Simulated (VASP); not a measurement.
Calculation: PBE GGA, VASP's PBE PAW potentials (set 64) (plane waves; VASP).

Gaps are without spin-orbit coupling.

Question: Order these relaxed crystals by band gap, smallest first: CdSe, P6_3mc (186); AgI, F-43m (216); RuSi, P2_13 (198); ZrSe2, P-3m1 (164).

Answer: RuSi, P2_13 (198) (0.22 eV), ZrSe2, P-3m1 (164) (0.40 eV), CdSe, P6_3mc (186) (0.55 eV), AgI, F-43m (216) (1.34 eV)
